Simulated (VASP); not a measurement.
# ZnGeAs2 (P3m1) in VASP: a series of runs

The runs below take ZnGeAs2 through single point, with PBE, PBE+D4.

All numbers are computed with VASP 6.6.1; they aren't measurements. Logs are shortened: lines on timing, memory, paths and dates and some standing lists are left out, and cuts for length are marked.

## (1) The cell of the first run

It takes space group P3m1 (No. 156, trigonal). Conventional cell: a = 4.006 Å, b = 4.006 Å, c = 6.571 Å, α = 90.00°, β = 90.00°, γ = 120.00°. Zn (site symmetry 3m) has 4 As at 2.39 to 2.56 Å within 3.2 Å. Ge (site symmetry 3m) has 4 As at 2.39 to 2.53 Å within 3.2 Å. As (site symmetry 3m) has 3 Ge at 2.53 Å and 1 Zn at 2.56 Å within 3.3 Å. As (site symmetry 3m) has 3 Zn at 2.39 Å and 1 Ge at 2.39 Å within 3.2 Å.

## (2) Single point, PBE

Input file INCAR:

```
SYSTEM = ZnGeAs2
  ALGO = Normal
  EDIFF = 1E-6
  ENCUT = 500
  GGA = PE
  GGA_COMPAT = .FALSE.
  ISIF = 2
  ISMEAR = -1
  LASPH = .TRUE.
  LCHARG = .TRUE.
  LELF = .TRUE.
  LREAL = .FALSE.
  LVHAR = .TRUE.
  LWAVE = .FALSE.
  NBANDS = 26
  NELM = 120
  PREC = Accurate
  SIGMA = 0.02
```

Input file KPOINTS:

```
k-points
0
G
  6 6 4
  0 0 0
```

Input file POSCAR:

```
ZnGeAs2
1.0
    4.0061657785      0.0000000000      0.0000000000
   -2.0030828892      3.4694413359      0.0000000000
    0.0000000000      0.0000000000      6.5708322674
Zn Ge As
1 1 2
Direct
    0.3333333333      0.6666666667     -0.0236833992
    0.6666666667      0.3333333333      0.5223105324
    0.3333333333      0.6666666667      0.3652289779
    0.6666666667      0.3333333333      0.8861438889
```

Potentials or basis: VASP PAW PBE potentials, release 64 (Zn, Ge_d, As).

The run is started by

```
> cat potpaw_PBE.64/Zn/POTCAR potpaw_PBE.64/Ge_d/POTCAR potpaw_PBE.64/As/POTCAR > POTCAR
> mpirun -np 1 vasp_std > vasp.out
```

OUTCAR:

```text
SYSTEM = ZnGeAs2
   EDIFF = 1E-6
   ENCUT = 500
   GGA = PE
   ISIF = 2
   ISMEAR = -1
   LASPH = .TRUE.
   LREAL = .FALSE.
   NELM = 120
   PREC = Accurate

 ion  position               nearest neighbor table
   1  0.333  0.667  0.976-   4 2.39   4 2.39   4 2.39   3 2.56
   2  0.667  0.333  0.522-   4 2.39   3 2.53   3 2.53   3 2.53
   3  0.333  0.667  0.365-   2 2.53   2 2.53   2 2.53   1 2.56
   4  0.667  0.333  0.886-   1 2.39   1 2.39   1 2.39   2 2.39

  LATTYP: Found a hexagonal cell.
 ALAT       =     4.0061657785
 C/A-ratio  =     1.6401798205

  Lattice vectors:

 A1 = (   4.0061657785,   0.0000000000,   0.0000000000)
 A2 = (  -2.0030828892,   3.4694413359,   0.0000000000)
 A3 = (   0.0000000000,   0.0000000000,   6.5708322674)

Analysis of symmetry for initial positions (statically):
=====================================================================
 Subroutine PRICEL returns:
 Original cell was already a primitive cell.

 Routine SETGRP: Setting up the symmetry group for a
 hexagonal supercell.

 Subroutine GETGRP returns: Found  6 space group operations
 (whereof  6 operations were pure point group operations)
 out of a pool of 24 trial point group operations.

The static configuration has the point symmetry C_3v.

Analysis of symmetry for dynamics (positions and initial velocities):
=====================================================================
 Subroutine PRICEL returns:
 Original cell was already a primitive cell.

 Routine SETGRP: Setting up the symmetry group for a
 hexagonal supercell.

 Subroutine GETGRP returns: Found  6 space group operations
 (whereof  6 operations were pure point group operations)
 out of a pool of 24 trial point group operations.

The dynamic configuration has the point symmetry C_3v.

 Subroutine INISYM returns: Found  6 space group operations
 (whereof  6 operations are pure point group operations),
 and found     1 'primitive' translations

----------------------------------------------------------------------------------------

                                     Primitive cell

  volume of cell :      91.3290

  direct lattice vectors                    reciprocal lattice vectors
     4.006165778  0.000000000  0.000000000     0.249615232  0.144115421  0.000000000
    -2.003082889  3.469441336  0.000000000     0.000000000  0.288230843  0.000000000
     0.000000000  0.000000000  6.570832267     0.000000000  0.000000000  0.152187723

  length of vectors
     4.006165778  4.006165778  6.570832267     0.288230843  0.288230843  0.152187723

  position of ions in fractional coordinates (direct lattice)
     0.333333333  0.666666667  0.976316601
     0.666666667  0.333333333  0.522310532
     0.333333333  0.666666667  0.365228978
     0.666666667  0.333333333  0.886143889

  ion indices of the primitive-cell ions
   primitive index   ion index
                 1           1
                 2           2
                 3           3
                 4           4

----------------------------------------------------------------------------------------

 KPOINTS: k-points

Automatic generation of k-mesh.
 Grid dimensions read from file:
 generate k-points for:    6    6    4

 Generating k-lattice:

  Cartesian coordinates                     Fractional coordinates (reciprocal lattice)
     0.041602539  0.024019237  0.000000000     0.166666667  0.000000000  0.000000000
     0.000000000  0.048038474  0.000000000     0.000000000  0.166666667  0.000000000
     0.000000000  0.000000000  0.038046931     0.000000000  0.000000000  0.250000000

  Length of vectors
     0.048038474  0.048038474  0.038046931

  Shift w.r.t. Gamma in fractional coordinates (k-lattice)
     0.000000000  0.000000000  0.000000000

 Subroutine IBZKPT returns following result:
 ===========================================

 Found     24 irreducible k-points:

 Following reciprocal coordinates:
            Coordinates               Weight
  0.000000  0.000000  0.000000      1.000000
  0.166667  0.000000  0.000000      6.000000
  0.333333  0.000000  0.000000      6.000000
  0.500000  0.000000  0.000000      3.000000
  0.166667  0.166667  0.000000      6.000000
  0.333333  0.166667  0.000000     12.000000
[... 16 lines left out ...]
  0.333333  0.166667  0.500000     12.000000
  0.333333  0.333333  0.500000      2.000000
   k-points           NKPTS =     24   k-points in BZ     NKDIM =     24   number of bands    NBANDS=     26
   number of dos      NEDOS =    301   number of ions     NIONS =      4
   total plane-waves  NPLWV =  43200
   dimension x,y,z NGX =    30 NGY =   30 NGZ =   48
   dimension x,y,z NGXF=    60 NGYF=   60 NGZF=   96
   ions per type =               1   1   2
   NGX,Y,Z   is equivalent  to a cutoff of  12.45, 12.45, 12.14 a.u.
   NGXF,Y,Z  is equivalent  to a cutoff of  24.90, 24.90, 24.29 a.u.
 SYSTEM =  ZnGeAs2
   PREC   = accura    normal or accurate (medium, high low for compatibility)
   ISTART =      0    job   : 0-new  1-cont  2-samecut
   ICHARG =      2    charge: 1-file 2-atom 10-const
   ISPIN  =      1    spin polarized calculation?
   LNONCOLLINEAR =      F non collinear calculations
   LSORBIT =      F    spin-orbit coupling
   LASPH  =      T    aspherical Exc in radial PAW
   ENCUT  =  500.0 eV  36.75 Ry    6.06 a.u.   7.30  7.30 11.98*2*pi/ulx,y,z
   NELM   =    120;   NELMIN=  2; NELMDL= -5     # of ELM steps
   EDIFF  = 0.1E-05   stopping-criterion for ELM
   LREAL  =      F    real-space projection
   EDIFFG = 0.1E-04   stopping-criterion for IOM
   NSW    =      0    number of steps for IOM
   IBRION =     -1    ionic relax: 0-MD 1-quasi-New 2-CG
   NFREE  =      0    steps in history (QN), initial steepest desc. (CG)
   ISIF   =      2    stress and relaxation
   ISYM   =      2    0-nonsym 1-usesym 2-fastsym
   POTIM  = 0.5000    time-step for ionic-motion
   TEBEG  =    0.0;   TEEND  =   0.0 temperature during run
   PSTRESS=    0.0 pullay stress
   NELECT =      36.0000    total number of electrons
   NUPDOWN=      -1.0000    fix difference up-down
   EMIN   =  10.00;   EMAX   =-10.00  energy-range for DOS
   EFERMI =   0.00;   METHOD = LEGACY
   ISMEAR =    -1;   SIGMA  =   0.02  broadening in eV -4-tet -1-fermi 0-gaus
   EFERMI_NEDOS =   21; number of points for ismear=-14 and -15
   IALGO  =     38    algorithm
   IMIX   =      4    mixing-type and parameters
     AMIX     =   0.40;   BMIX     =  1.00
     AMIX_MAG =   1.60;   BMIX_MAG =  1.00
  volume/ion in A,a.u.               =      22.83       154.08
  Fermi-wavevector in a.u.,A,eV,Ry     =   1.200345  2.268323 19.603653  1.440828
  Thomas-Fermi vector in A             =   2.336183
   LORBIT       =      0    0 simple, 1 ext, 2 COOP (PROOUT), +10 PAW based schemes
   GGA     = PE    functional components
   LHFCALC =     F    Hartree Fock is set to
   AEXX    =    0.0000 exact exchange contribution
   IVDW    =     0    specifies the selected vdW correction
   LEPSILON=     F    determine dielectric tensor
   LRPA    =     F    only Hartree local field effects (RPA)
 non-spin polarized calculation
  energy-cutoff  :      500.00
  volume of cell :       91.33
 maximum number of plane-waves:      2364
 NGX is ok and might be reduce to    30
   NGX = 15   NGY = 15   NGZ = 23

 number of electron      36.0000018 magnetization

 Free energy of the ion-electron system (eV)
  ---------------------------------------------------
  ext. energy  EPLUGINS =         0.00000000
  ---------------------------------------------------
  free energy    TOTEN  =       -15.29138368 eV

  energy without entropy =      -15.28915215  energy(sigma->0) =      -15.29026791

 E-fermi :   3.6102     XC(G=0):  -9.5028

 val. band max:        3.6019707924   @ k =   0.1667   0.0000   0.0000
 cond. band min:       3.7681634182   @ k =   0.5000   0.0000   0.2500
 fundamental gap:      0.1661926258
 Fermi energy:         3.6101716242

 k-point     1 :       0.0000    0.0000    0.0000
  band No.  band energies     occupation
      1     -21.6551      2.00000
      2     -21.6551      2.00000
      3     -21.6269      2.00000
      4     -21.6128      2.00000
      5     -21.6128      2.00000
      6      -9.7899      2.00000
[... 18 lines left out ...]
     25       9.7182      0.00000
     26      10.4545      0.00000

 k-point     2 :       0.1667    0.0000    0.0000
  band No.  band energies     occupation
      1     -21.6559      2.00000
      2     -21.6535      2.00000
      3     -21.6258      2.00000
      4     -21.6136      2.00000
      5     -21.6130      2.00000
      6      -9.5273      2.00000
[... 18 lines left out ...]
     25       9.8258      0.00000
     26      10.6374      0.00000

 k-point     3 :       0.3333    0.0000    0.0000
  band No.  band energies     occupation
      1     -21.6574      2.00000
      2     -21.6503      2.00000
      3     -21.6236      2.00000
      4     -21.6153      2.00000
      5     -21.6134      2.00000
      6      -8.8167      2.00000
[... 18 lines left out ...]
     25      10.7504      0.00000
     26      11.3469      0.00000

 k-point     4 :       0.5000    0.0000    0.0000
  band No.  band energies     occupation
      1     -21.6583      2.00000
      2     -21.6487      2.00000
      3     -21.6225      2.00000
      4     -21.6161      2.00000
      5     -21.6136      2.00000
      6      -8.2004      2.00000
[... 18 lines left out ...]
     25      11.2982      0.00000
     26      12.2566      0.00000
[... 496 lines left out ...]
      1     -21.6566      2.00000
      2     -21.6515      2.00000
      3     -21.6242      2.00000
      4     -21.6147      2.00000
      5     -21.6135      2.00000
      6      -8.8308      2.00000
[... 18 lines left out ...]
     25       9.2940      0.00000
     26      11.0245      0.00000

 k-point    23 :       0.3333    0.1667    0.5000
  band No.  band energies     occupation
      1     -21.6572      2.00000
      2     -21.6497      2.00000
      3     -21.6227      2.00000
      4     -21.6157      2.00000
      5     -21.6140      2.00000
      6      -8.0701      2.00000
[... 18 lines left out ...]
     25      10.2440      0.00000
     26      11.7379      0.00000

 k-point    24 :       0.3333    0.3333    0.5000
  band No.  band energies     occupation
      1     -21.6562      2.00000
      2     -21.6502      2.00000
      3     -21.6223      2.00000
      4     -21.6152      2.00000
      5     -21.6150      2.00000
      6      -7.5535      2.00000
[... 18 lines left out ...]
     25      10.7716      0.00000
     26      10.9703      0.00000

------------------------ aborting loop because EDIFF is reached ----------------------------------------

  FORCE on cell =-STRESS in cart. coord.  units (eV):
  Direction    XX          YY          ZZ          XY          YZ          ZX
  --------------------------------------------------------------------------------------
  -------------------------------------------------------------------------------------
  Total        1.4790129      1.4790129      1.6044257      0.0000000      0.0000000      0.0000000
  in kB       25.9461953     25.9461953     28.1463015      0.0000000      0.0000000      0.0000000
  external PRESSURE =      26.6795641 kB  Pullay stress =       0.0000000 kB

 VOLUME and BASIS-vectors are now :
 -----------------------------------------------------------------------------
  energy-cutoff  :      500.00
  volume of cell :       91.33
      direct lattice vectors                 reciprocal lattice vectors
     4.006165778  0.000000000  0.000000000     0.249615232  0.144115421  0.000000000
    -2.003082889  3.469441336  0.000000000     0.000000000  0.288230843  0.000000000
     0.000000000  0.000000000  6.570832267     0.000000000  0.000000000  0.152187723

 POSITION                                       TOTAL-FORCE (eV/Angst)
 -----------------------------------------------------------------------------------
     -0.00000      2.31296      6.41521        -0.000000     -0.000000      0.077858
      2.00308      1.15648      3.43201        -0.000000     -0.000000     -0.143955
     -0.00000      2.31296      2.39986        -0.000000      0.000000     -0.119403
      2.00308      1.15648      5.82270         0.000000     -0.000000      0.185500
 -----------------------------------------------------------------------------------
    total drift:                               -0.000000      0.000000     -0.001593

  FREE ENERGIE OF THE ION-ELECTRON SYSTEM (eV)
  ---------------------------------------------------
  free  energy   TOTEN  =       -15.2913836786 eV

  energy  without entropy=      -15.2891521453  energy(sigma->0) =      -15.29026791
```

Wall time 59 s (1 thread of Intel Xeon 8481C, shared host); peak memory 0.23 GiB.

What came out:

* Free energy: -15.2914 eV
* Pressure: 2.7 GPa
* Largest force: 0.185 eV/Å
* Band gap on the k mesh: zero (bands 18 and 19 overlap by 0.39 eV)

Forces in eV/Å, atoms in the order of the input:
```
Zn   0.000  0.000  0.078
Ge   0.000  0.000 -0.144
As   0.000  0.000 -0.119
As   0.000  0.000  0.185
```

Stress tensor (GPa, compression positive):
```
2.59 0.00 0.00
0.00 2.59 0.00
0.00 0.00 2.81
```

Levels at points of the mesh, in eV from the Fermi level:
```csv
k point,band 14,band 15,band 16,band 17,band 18,band 19,band 20,band 21,band 22,band 23
"(0.00, 0.00, 0.00)",-1.93,-1.93,-1.28,-0.42,0.36,0.36,1.80,2.38,2.38,3.64
"(0.50, 0.00, 0.00)",-4.87,-4.52,-3.34,-2.72,-0.96,0.31,2.93,3.35,3.68,5.02
"(0.00, 0.00, 0.50)",-3.87,-1.79,-1.79,-0.14,-0.02,-0.02,2.52,2.67,2.67,5.03
"(0.50, 0.00, 0.50)",-5.60,-3.13,-3.01,-2.01,-1.45,0.24,1.19,3.03,3.27,4.84
```

Caveat: semilocal functionals underestimate gaps, and a narrow one can read as zero.

(Part 1 of 2 ends here.)

The gap in the log of VASP goes by the Fermi energy; the results here count the filled bands.